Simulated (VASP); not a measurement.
# BaFeO3 (Pm-3m) in VASP: single point with LDA

Aim: the single point of BaFeO3 with LDA.

Everything below comes from runs of VASP 6.6.1. Logs are shortened: lines on timing, memory, paths and dates and some standing lists are left out, and cuts for length are marked.

### Step 1. Starting point

It takes space group Pm-3m (No. 221, cubic). Conventional cell: a = 3.869 Å, b = 3.869 Å, c = 3.869 Å, α = 90.00°, β = 90.00°, γ = 90.00°. Ba (site symmetry m-3m) has 12 O at 2.74 Å as nearest neighbours. Around Fe (site symmetry m-3m) lie 6 O at 1.93 Å. Around O (site symmetry 4/mmm) lie 2 Fe at 1.93 Å.

The cell was built by a generator and needn't be a form met in nature.

### Step 2. Single point, LDA

The input, INCAR:

```
  ALGO = Normal
  EDIFF = 1E-7
  ENCUT = 520
  GGA = CA
  ISIF = 2
  ISMEAR = 0
  LASPH = True
  LCHARG = True
  LELF = True
  LREAL = False
  LVHAR = True
  LWAVE = False
  NBANDS = 26
  NELM = 80
  PREC = Accurate
  SIGMA = 0.08
```

The input, KPOINTS:

```
k-points
0
Gamma
  6 6 6
```

The input, POSCAR:

```
BaFeO3
1.0
    0.0000000000     -3.8688079835      0.0000000000
    0.0000000000      0.0000000000      3.8688079835
   -3.8688079835      0.0000000000      0.0000000000
Ba Fe O
1 1 3
Direct
    0.0000000000      0.0000000000      0.0000000000
    0.5000000000      0.5000000000      0.5000000000
    0.5000000000      0.5000000000      0.0000000000
    0.5000000000      0.0000000000      0.5000000000
    0.0000000000      0.5000000000      0.5000000000
```

Potentials or basis: VASP PAW LDA potentials, release 64 (Ba_sv, Fe, O).

Launch:

```bash
$ cat potpaw_LDA.64/Ba_sv/POTCAR potpaw_LDA.64/Fe/POTCAR potpaw_LDA.64/O/POTCAR > POTCAR
$ mpirun -np 1 vasp_std > vasp.out
```

OUTCAR:

```text
EDIFF = 1E-7
   ENCUT = 520
   GGA = CA
   ISIF = 2
   ISMEAR = 0
   LASPH = True
   LREAL = False
   NELM = 80
   PREC = Accurate

 ion  position               nearest neighbor table
   1  0.000  0.000  0.000-   3 2.74   4 2.74   5 2.74   4 2.74   5 2.74   3 2.74   5 2.74   5 2.74
                             3 2.74   4 2.74   4 2.74   3 2.74   2 3.35   2 3.35   2 3.35   2 3.35
   2  0.500  0.500  0.500-   3 1.93   4 1.93   5 1.93   3 1.93   4 1.93   5 1.93   1 3.35   1 3.35
                             1 3.35   1 3.35   1 3.35   1 3.35   1 3.35   1 3.35
   3  0.500  0.500  0.000-   2 1.93   2 1.93   1 2.74   1 2.74   1 2.74   1 2.74
   4  0.500  0.000  0.500-   2 1.93   2 1.93   1 2.74   1 2.74   1 2.74   1 2.74
   5  0.000  0.500  0.500-   2 1.93   2 1.93   1 2.74   1 2.74   1 2.74   1 2.74

  LATTYP: Found a simple cubic cell.
 ALAT       =     3.8688079835

  Lattice vectors:

 A1 = (   0.0000000000,  -3.8688079835,   0.0000000000)
 A2 = (   0.0000000000,   0.0000000000,   3.8688079835)
 A3 = (  -3.8688079835,   0.0000000000,   0.0000000000)

Analysis of symmetry for initial positions (statically):
=====================================================================
 Subroutine PRICEL returns:
 Original cell was already a primitive cell.

 Routine SETGRP: Setting up the symmetry group for a
 simple cubic supercell.

 Subroutine GETGRP returns: Found 48 space group operations
 (whereof 48 operations were pure point group operations)
 out of a pool of 48 trial point group operations.

The static configuration has the point symmetry O_h .

Analysis of symmetry for dynamics (positions and initial velocities):
=====================================================================
 Subroutine PRICEL returns:
 Original cell was already a primitive cell.

 Routine SETGRP: Setting up the symmetry group for a
 simple cubic supercell.

 Subroutine GETGRP returns: Found 48 space group operations
 (whereof 48 operations were pure point group operations)
 out of a pool of 48 trial point group operations.

The dynamic configuration has the point symmetry O_h .

 Subroutine INISYM returns: Found 48 space group operations
 (whereof 48 operations are pure point group operations),
 and found     1 'primitive' translations

----------------------------------------------------------------------------------------

                                     Primitive cell

  volume of cell :      57.9071

  direct lattice vectors                    reciprocal lattice vectors
     0.000000000 -3.868807983  0.000000000     0.000000000 -0.258477548  0.000000000
     0.000000000  0.000000000  3.868807983     0.000000000  0.000000000  0.258477548
    -3.868807983  0.000000000  0.000000000    -0.258477548  0.000000000  0.000000000

  length of vectors
     3.868807983  3.868807983  3.868807983     0.258477548  0.258477548  0.258477548

  position of ions in fractional coordinates (direct lattice)
     0.000000000  0.000000000  0.000000000
     0.500000000  0.500000000  0.500000000
     0.500000000  0.500000000  0.000000000
     0.500000000  0.000000000  0.500000000
     0.000000000  0.500000000  0.500000000

  ion indices of the primitive-cell ions
   primitive index   ion index
                 1           1
                 2           2
                 3           3
                 4           4
                 5           5

----------------------------------------------------------------------------------------

 KPOINTS: k-points

Automatic generation of k-mesh.
 Grid dimensions read from file:
 generate k-points for:    6    6    6

 Generating k-lattice:

  Cartesian coordinates                     Fractional coordinates (reciprocal lattice)
     0.000000000 -0.043079591  0.000000000     0.166666667  0.000000000  0.000000000
     0.000000000  0.000000000  0.043079591     0.000000000  0.166666667  0.000000000
    -0.043079591  0.000000000  0.000000000     0.000000000  0.000000000  0.166666667

  Length of vectors
     0.043079591  0.043079591  0.043079591

  Shift w.r.t. Gamma in fractional coordinates (k-lattice)
     0.000000000  0.000000000  0.000000000

 Subroutine IBZKPT returns following result:
 ===========================================

 Found     20 irreducible k-points:

 Following reciprocal coordinates:
            Coordinates               Weight
  0.000000  0.000000  0.000000      1.000000
  0.166667  0.000000  0.000000      6.000000
  0.333333  0.000000  0.000000      6.000000
  0.500000  0.000000  0.000000      3.000000
  0.166667  0.166667  0.000000     12.000000
  0.333333  0.166667  0.000000     24.000000
[... 12 lines left out ...]
  0.500000  0.500000  0.333333      6.000000
  0.500000  0.500000  0.500000      1.000000
   k-points           NKPTS =     20   k-points in BZ     NKDIM =     20   number of bands    NBANDS=     26
   number of dos      NEDOS =    301   number of ions     NIONS =      5
   total plane-waves  NPLWV =  27000
   dimension x,y,z NGX =    30 NGY =   30 NGZ =   30
   dimension x,y,z NGXF=    60 NGYF=   60 NGZF=   60
   ions per type =               1   1   3
   NGX,Y,Z   is equivalent  to a cutoff of  12.89, 12.89, 12.89 a.u.
   NGXF,Y,Z  is equivalent  to a cutoff of  25.78, 25.78, 25.78 a.u.
 SYSTEM =  unknown system
   PREC   = accura    normal or accurate (medium, high low for compatibility)
   ISTART =      0    job   : 0-new  1-cont  2-samecut
   ICHARG =      2    charge: 1-file 2-atom 10-const
   ISPIN  =      1    spin polarized calculation?
   LNONCOLLINEAR =      F non collinear calculations
   LSORBIT =      F    spin-orbit coupling
   LASPH  =      T    aspherical Exc in radial PAW
   ENCUT  =  520.0 eV  38.22 Ry    6.18 a.u.   7.19  7.19  7.19*2*pi/ulx,y,z
   NELM   =     80;   NELMIN=  2; NELMDL= -5     # of ELM steps
   EDIFF  = 0.1E-06   stopping-criterion for ELM
   LREAL  =      F    real-space projection
   EDIFFG = 0.1E-05   stopping-criterion for IOM
   NSW    =      0    number of steps for IOM
   IBRION =     -1    ionic relax: 0-MD 1-quasi-New 2-CG
   NFREE  =      0    steps in history (QN), initial steepest desc. (CG)
   ISIF   =      2    stress and relaxation
   ISYM   =      2    0-nonsym 1-usesym 2-fastsym
   POTIM  = 0.5000    time-step for ionic-motion
   TEBEG  =    0.0;   TEEND  =   0.0 temperature during run
   PSTRESS=    0.0 pullay stress
   NELECT =      36.0000    total number of electrons
   NUPDOWN=      -1.0000    fix difference up-down
   EMIN   =  10.00;   EMAX   =-10.00  energy-range for DOS
   EFERMI =   0.00;   METHOD = LEGACY
   ISMEAR =     0;   SIGMA  =   0.08  broadening in eV -4-tet -1-fermi 0-gaus
   EFERMI_NEDOS =   21; number of points for ismear=-14 and -15
   IALGO  =     38    algorithm
   IMIX   =      4    mixing-type and parameters
     AMIX     =   0.40;   BMIX     =  1.00
     AMIX_MAG =   1.60;   BMIX_MAG =  1.00
  volume/ion in A,a.u.               =      11.58        78.16
  Fermi-wavevector in a.u.,A,eV,Ry     =   1.397221  2.640365 26.561661  1.952227
  Thomas-Fermi vector in A             =   2.520499
   LORBIT       =      0    0 simple, 1 ext, 2 COOP (PROOUT), +10 PAW based schemes
   GGA     = CA    functional components
   LHFCALC =     F    Hartree Fock is set to
   AEXX    =    0.0000 exact exchange contribution
   IVDW    =     0    specifies the selected vdW correction
   LEPSILON=     F    determine dielectric tensor
   LRPA    =     F    only Hartree local field effects (RPA)
 non-spin polarized calculation
 Gauss-broadening in eV      SIGMA  =   0.08
  energy-cutoff  :      520.00
  volume of cell :       57.91
 maximum number of plane-waves:      1596
 NGX is ok and might be reduce to    30
   NGX = 15   NGY = 15   NGZ = 15

 number of electron      36.0000022 magnetization

 Free energy of the ion-electron system (eV)
  ---------------------------------------------------
  ext. energy  EPLUGINS =         0.00000000
  ---------------------------------------------------
  free energy    TOTEN  =       -37.86039742 eV

  energy without entropy =      -37.82624528  energy(sigma->0) =      -37.84332135

 E-fermi :   3.5935     XC(G=0): -12.1643

 val. band max:        3.5908327211   @ k =   0.3333   0.3333   0.1667
 cond. band min:       3.5942451587   @ k =   0.5000   0.5000   0.0000
 fundamental gap:      0.0034124376
 Fermi energy:         3.5935336589

 k-point     1 :       0.0000    0.0000    0.0000
  band No.  band energies     occupation
      1     -21.5027      2.00000
      2     -14.3268      2.00000
      3     -13.2299      2.00000
      4     -13.2299      2.00000
      5      -6.7541      2.00000
      6      -6.7541      2.00000
[... 18 lines left out ...]
     25      11.6089      0.00000
     26      11.6089      0.00000

 k-point     2 :       0.1667    0.0000    0.0000
  band No.  band energies     occupation
      1     -21.4533      2.00000
      2     -14.3761      2.00000
      3     -13.2985      2.00000
      4     -13.2170      2.00000
      5      -6.6805      2.00000
      6      -6.6805      2.00000
[... 18 lines left out ...]
     25      11.6836      0.00000
     26      12.0636      0.00000

 k-point     3 :       0.3333    0.0000    0.0000
  band No.  band energies     occupation
      1     -21.3503      2.00000
      2     -14.5563      2.00000
      3     -13.3287      2.00000
      4     -13.1905      2.00000
      5      -6.5218      2.00000
      6      -6.5218      2.00000
[... 456 lines left out ...]
 k-point    19 :       0.5000    0.5000    0.3333
  band No.  band energies     occupation
      1     -21.0703      2.00000
      2     -13.5314      2.00000
      3     -13.4989      2.00000
      4     -13.4989      2.00000
      5      -7.4612      2.00000
      6      -7.4612      2.00000
[... 18 lines left out ...]
     25      13.1379      0.00000
     26      14.3014      0.00000

 k-point    20 :       0.5000    0.5000    0.5000
  band No.  band energies     occupation
      1     -21.0431      2.00000
      2     -13.4323      2.00000
      3     -13.4323      2.00000
      4     -13.4323      2.00000
      5      -7.6985      2.00000
      6      -7.6985      2.00000
[... 18 lines left out ...]
     25      14.1216      0.00000
     26      14.1216      0.00000

------------------------ aborting loop because EDIFF is reached ----------------------------------------

  FORCE on cell =-STRESS in cart. coord.  units (eV):
  Direction    XX          YY          ZZ          XY          YZ          ZX
  --------------------------------------------------------------------------------------
  -------------------------------------------------------------------------------------
  Total       -2.4395312     -2.4395312     -2.4395312      0.0000000      0.0000000      0.0000000
  in kB      -67.4971510    -67.4971510    -67.4971510      0.0000000      0.0000000      0.0000000
  external PRESSURE =     -67.4971510 kB  Pullay stress =       0.0000000 kB

 VOLUME and BASIS-vectors are now :
 -----------------------------------------------------------------------------
  energy-cutoff  :      520.00
  volume of cell :       57.91
      direct lattice vectors                 reciprocal lattice vectors
     0.000000000 -3.868807983  0.000000000     0.000000000 -0.258477548  0.000000000
     0.000000000  0.000000000  3.868807983     0.000000000  0.000000000  0.258477548
    -3.868807983  0.000000000  0.000000000    -0.258477548  0.000000000  0.000000000

 POSITION                                       TOTAL-FORCE (eV/Angst)
 -----------------------------------------------------------------------------------
      0.00000      0.00000      0.00000         0.000000      0.000000      0.000000
     -1.93440     -1.93440      1.93440         0.000000      0.000000      0.000000
      0.00000     -1.93440      1.93440         0.000000      0.000000      0.000000
     -1.93440     -1.93440      0.00000         0.000000      0.000000      0.000000
     -1.93440      0.00000      1.93440         0.000000      0.000000      0.000000
 -----------------------------------------------------------------------------------
    total drift:                                0.000000     -0.000000      0.000000

  FREE ENERGIE OF THE ION-ELECTRON SYSTEM (eV)
  ---------------------------------------------------
  free  energy   TOTEN  =       -37.8603974176 eV

  energy  without entropy=      -37.8262452808  energy(sigma->0) =      -37.84332135
```

Run time: 23 s. Hardware: 1 thread of AMD EPYC 9R45 (Zen 5), shared host; peak memory 0.14 GiB.

What came out:

```
Free energy            : -37.8604 eV
Pressure               : -6.7 GPa
Band gap on the k mesh : none (metal or under the smearing width)
```

Levels at points of the mesh, in eV from the Fermi level:
```csv
k point,band 14,band 15,band 16,band 17,band 18,band 19,band 20,band 21
"(0.00, 0.00, 0.00)",-1.67,-1.67,-1.67,-0.84,-0.84,-0.84,-0.51,-0.51
"(0.50, 0.00, 0.00)",-2.84,-1.74,-1.74,-1.61,-0.50,0.20,0.20,1.61
"(0.50, 0.50, 0.00)",-1.54,-1.54,-0.87,0.00,0.00,0.08,0.39,3.52
"(0.50, 0.50, 0.50)",-0.77,-0.77,-0.77,0.62,0.62,0.62,3.53,3.53
```

Caveat: the run has no spin polarisation; semilocal functionals often make such compounds metallic where correlation or magnetic order opens a gap, which also shifts bond lengths.
